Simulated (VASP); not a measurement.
Here is the system:

```yaml
crystal:
  lattice:
    - [-1.65270, 1.65270, 1.65270]
    - [1.65270, -1.65270, 1.65270]
    - [1.65270, 1.65270, -1.65270]
  atoms:
    - { symbol: Nb, position: [0.00000, 0.00000, 0.00000] }
```

All values below come from PBE GGA, VASP's PBE PAW potentials (set 64) (plane waves; VASP 6.6.1). Numerical set-up: 480 eV cut-off, 18×18×18 Γ-centred mesh, first-order Methfessel-Paxton smearing of 0.10 eV, potentials Nb_sv.

Stress in GPa, positive for a compressed cell; the cube axes lie along x, y and z, and the ions stay on their sites.

```json
[
 {"strain": "none", "σxx": "0.38", "σyy": "0.38", "σzz": "0.38"},
 {"strain": "εxx = +0.5 %, εyy = +0.5 %", "σxx": "-1.48", "σyy": "-1.48", "σzz": "-0.89"},
 {"strain": "εxx = -0.5 %, εyy = -0.5 %", "σxx": "2.33", "σyy": "2.33", "σzz": "1.68"},
 {"strain": "εxx = +1.0 %, εyy = +1.0 %", "σxx": "-3.22", "σyy": "-3.22", "σzz": "-2.15"},
 {"strain": "εxx = -1.0 %, εyy = -1.0 %", "σxx": "4.36", "σyy": "4.36", "σzz": "3.06"},
 {"strain": "εxx = +1.5 %, εyy = +1.5 %", "σxx": "-4.88", "σyy": "-4.88", "σzz": "-3.39"},
 {"strain": "εxx = -1.5 %, εyy = -1.5 %", "σxx": "6.45", "σyy": "6.45", "σzz": "4.56"},
 {"strain": "εxx = +2.0 %, εyy = +2.0 %", "σxx": "-6.50", "σyy": "-6.50", "σzz": "-4.57"},
 {"strain": "εxx = -2.0 %, εyy = -2.0 %", "σxx": "8.60", "σyy": "8.60", "σzz": "6.14"}
]
```

Fit C11 and C12 to these rows, and predict the stress for εxx = -3.0 %, εyy = -3.0 %.

Least squares on Δσ_i = −C11 ε_i − C12 (ε_j + ε_k) over all components shown gives C11 = 245 GPa and C12 = 133 GPa, and so σxx, σyy, σzz = 11.72, 11.72, 8.35 GPa. The run gave 13.35, 13.35, 9.35 GPa; the difference holds the non-linear terms and numerical noise.

Left out are shears, moved atoms, failed runs and, from the fit, strains over 2.5 %.

The compound is Nb in the bcc structure.
